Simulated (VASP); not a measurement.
All values below come from PBE GGA with D3 dispersion (Becke-Johnson damping), VASP's PBE PAW potentials (set 64) (plane waves; VASP).

Input for VASP

**POSCAR**
```
Lu
1
    1.7338245668    -3.0030723254     0.0000000000
    1.7338245668     3.0030723254     0.0000000000
    0.0000000000     0.0000000000     5.4065071855
Lu
2
Direct
  0.3333330000   0.6666670000   0.2500000000
  0.6666670000   0.3333330000   0.7500000000
```

**KPOINTS**
```
k-points along high-symmetry lines
10
Line-mode
Reciprocal
  0.000000   0.000000   0.000000 ! GAMMA
 -0.000000   0.500000   0.000000 ! M

 -0.000000   0.500000   0.000000 ! M
 -0.333333   0.666667   0.000000 ! K

 -0.333333   0.666667   0.000000 ! K
  0.000000   0.000000   0.000000 ! GAMMA

  0.000000   0.000000   0.000000 ! GAMMA
  0.000000   0.000000   0.500000 ! A

  0.000000   0.000000   0.500000 ! A
 -0.000000   0.500000   0.500000 ! L

 -0.000000   0.500000   0.500000 ! L
 -0.333333   0.666667   0.500000 ! H

 -0.333333   0.666667   0.500000 ! H
  0.000000   0.000000   0.500000 ! A

 -0.000000   0.500000   0.500000 ! L
 -0.000000   0.500000   0.000000 ! M

 -0.333333   0.666667   0.500000 ! H
 -0.333333   0.666667   0.000000 ! K
```

INCAR:
```
# general
SYSTEM   =  Lu
PREC     =  Accurate
ENCUT    =  520
LREAL    =  .FALSE.   # projection in real space or not
LASPH    =  .TRUE.
ICHARG   =  11   # fixed density

# electronic loop
EDIFF    =  1E-7   # SCF stop (eV)
NELM     =  100
ALGO     =  Normal   # blocked Davidson
LMAXMIX  =  6   # l cut-off of mixed one-centre charges

# smearing
ISMEAR   =  0
SIGMA    =  0.05

# functional
GGA      =  PE   # PBE
IVDW     =  12   # D3, Becke-Johnson

# output
LWAVE    =  .FALSE.
LCHARG   =  .FALSE.
LORBIT   =  11   # lm-projected
```

POTCAR, in this order: Lu_3 (PBE.64 set). Program: vasp_std. Read from the step before: CHGCAR.

Output of the run:

**OUTCAR**
```
 ion  position               nearest neighbor table
   1  0.333  0.667  0.250-   2 3.36   2 3.36   2 3.36   2 3.36   2 3.36   2 3.36
   2  0.667  0.333  0.750-   1 3.36   1 3.36   1 3.36   1 3.36   1 3.36   1 3.36
  LATTYP: Found a hexagonal cell.
 ALAT       =     3.4676492066
 C/A-ratio  =     1.5591274848
 Subroutine PRICEL returns:
 Original cell was already a primitive cell.
 Subroutine GETGRP returns: Found 24 space group operations
The static configuration has the point symmetry D_3d.
 The point group associated with its full space group is D_6h.
The dynamic configuration has the point symmetry D_3d.
 Subroutine INISYM returns: Found 24 space group operations
   k-points           NKPTS =     90   k-points in BZ     NKDIM =     90   number of bands    NBANDS=     13
   number of dos      NEDOS =    301   number of ions     NIONS =      2
   total plane-waves  NPLWV =  31360
   dimension x,y,z NGX =    28 NGY =   28 NGZ =   40
   dimension x,y,z NGXF=    56 NGYF=   56 NGZF=   80
   ions per type =               2
   PREC   = accura    normal or accurate (medium, high low for compatibility)
   ISTART =      0    job   : 0-new  1-cont  2-samecut
   ICHARG =     11    charge: 1-file 2-atom 10-const
   ISPIN  =      1    spin polarized calculation?
   LNONCOLLINEAR =      F non collinear calculations
   LSORBIT =      F    spin-orbit coupling
...
```

OSZICAR:
```
       N       E                     dE             d eps       ncg     rms          rms(c)
DAV:   1     0.450889099342E+02    0.45089E+02   -0.88243E+03  4176   0.150E+03
DAV:   2    -0.674503395246E+01   -0.51834E+02   -0.50580E+02  3993   0.727E+02
DAV:   3    -0.907373006042E+01   -0.23287E+01   -0.21931E+01  4178   0.625E+01
DAV:   4    -0.916409242533E+01   -0.90362E-01   -0.87875E-01  4361   0.944E+00
DAV:   5    -0.916712145481E+01   -0.30290E-02   -0.29842E-02  3967   0.161E+00
DAV:   6    -0.916727383507E+01   -0.15238E-03   -0.15203E-03  3982   0.366E-01
DAV:   7    -0.916728067996E+01   -0.68449E-05   -0.68439E-05  3994   0.651E-02
DAV:   8    -0.916728124524E+01   -0.56528E-06   -0.56487E-06  3176   0.172E-02
DAV:   9    -0.916728129673E+01   -0.51487E-07   -0.51722E-07  2634   0.637E-03
   1 F= -.98991868E+01 E0= -.98973583E+01  d E =-.365688E-02
```

### OUTCAR
```
 val. band max:        3.0704242103   @ k =   0.0000   0.3333   0.0000

 cond. band min:       3.0801764833   @ k =  -0.2593   0.5185   0.5000



 k-point     1 :       0.0000    0.0000    0.0000
  band No.  band energies     occupation
      1     -23.9964      2.00000
      2     -23.5114      2.00000
      3     -23.5114      2.00000
      4     -23.4153      2.00000
      5     -23.4153      2.00000
      6     -23.3756      2.00000
      7      -3.1523      2.00000
      8       0.5268      2.00000
      9       3.8016      0.00000
     10       5.2193      0.00000
     11       5.2201      0.00000
     12       5.6898      0.00000
     13       6.0019      0.00000

 k-point     2 :       0.0000    0.0556    0.0000
  band No.  band energies     occupation
      1     -23.9907      2.00000
      2     -23.5226      2.00000
      3     -23.5153      2.00000
      4     -23.4272      2.00000
      5     -23.4167      2.00000
      6     -23.3784      2.00000
      7      -3.0753      2.00000
      8       0.6046      2.00000
      9       3.7382      0.00000
     10       4.9826      0.00000
     11       5.2934      0.00000
     12       5.9197      0.00000
     13       5.9598      0.00000

 k-point     3 :       0.0000    0.1111    0.0000
  band No.  band energies     occupation
      1     -23.9741      2.00000
      2     -23.5548      2.00000
      3     -23.5264      2.00000
      4     -23.4613      2.00000
      5     -23.4210      2.00000
      6     -23.3867      2.00000
      7      -2.8482      2.00000
      8       0.8299      2.00000
      9       3.5613      0.00000
     10       4.5534      0.00000
     11       5.5400      0.00000
     12       5.6281      0.00000
     13       6.1447      0.00000

 k-point     4 :       0.0000    0.1667    0.0000
  band No.  band energies     occupation
      1     -23.9475      2.00000
      2     -23.6042      2.00000
      3     -23.5429      2.00000
      4     -23.5124      2.00000
...
```

The density is held fixed in this step, so its total energy and stress have no physical meaning.

The solid is elemental Lu in the hcp structure. It was relaxed first. The Lu_3 potential keeps the filled 4f shell in the core, so the 4f bands are missing from this band structure. Lu is a metal: the "val. band max" and "cond. band min" lines only give the sampled levels on either side of the Fermi level, not a band gap.
